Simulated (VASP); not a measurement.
Computed with PBE GGA + U (Dudarev), VASP's PBE PAW potentials (set 64) (plane waves; VASP 6.6.1).

VASP ran on this input.

### KPOINTS
```
Automatic mesh
0
Gamma
 10 10 10
```

**INCAR**
```
SYSTEM = ZrCu
PREC = Accurate
ENCUT = 400
EDIFF = 1E-6
NELM = 100
ALGO = Normal
LREAL = .FALSE.
LASPH = .TRUE.
ISMEAR = 1
SIGMA = 0.1
GGA = PE
LMAXMIX = 2
LWAVE = .FALSE.
LCHARG = .FALSE.
ISIF = 2
LDAU = .TRUE.
LDAUTYPE = 2
LDAUL = -1 2
LDAUU = 0 5.0
LDAUJ = 0 0
LDAUPRINT = 1
LORBIT = 10
```

### POSCAR
```
ZrCu
1
    3.2526600000     0.0000000000     0.0000000000
    0.0000000000     3.2526600000     0.0000000000
    0.0000000000     0.0000000000     3.2526600000
Zr Cu
1 1
Direct
  0.5000000000   0.5000000000   0.5000000000
  0.0000000000   0.0000000000   0.0000000000
```

POTCAR, in this order: Zr_sv Cu (PBE.64 set). Program: vasp_std.

Q: What does the run give for the energy per atom (σ→0), pressure?

A: 
energy per atom (σ→0): -5.342 eV/atom
pressure: 1.28 GPa

OSZICAR:
```
...
DAV:   7    -0.107522137124E+02    0.21608E+00   -0.25788E+00  2305   0.364E+01    0.308E+00
DAV:   8    -0.106844455628E+02    0.67768E-01   -0.36546E-01  2139   0.143E+01    0.734E-01
DAV:   9    -0.106852476258E+02   -0.80206E-03   -0.21191E-02  2599   0.192E+00    0.311E-02
DAV:  10    -0.106852786850E+02   -0.31059E-04   -0.45646E-04  1979   0.204E-01    0.184E-02
DAV:  11    -0.106852913367E+02   -0.12652E-04   -0.81810E-05  2244   0.842E-02    0.262E-02
DAV:  12    -0.106852873161E+02    0.40206E-05   -0.14518E-05  2195   0.404E-02    0.261E-03
DAV:  13    -0.106852877527E+02   -0.43663E-06   -0.35937E-07   990   0.102E-02
   1 F= -.10685288E+02 E0= -.10684954E+02  d E =-.100163E-02
```

The structure comes from a computed database's ZrCu entry (Pm-3m); how it stands against other phases isn't given here. The cell was not relaxed at this level. The run is one of a series of settings (LDAU = .TRUE., LDAUJ = 0 0, LDAUL = -1 2, LDAUTYPE = 2, LDAUU = 0 5.0, LMAXMIX = 2 against the base run), some of them coarse on purpose. The U of 5 eV on Cu d is a trial setting: ZrCu is a metal with a nearly full Cu d shell, for which plain PBE is the usual choice, and the U shifts both energy and pressure. The run is not spin-polarised.
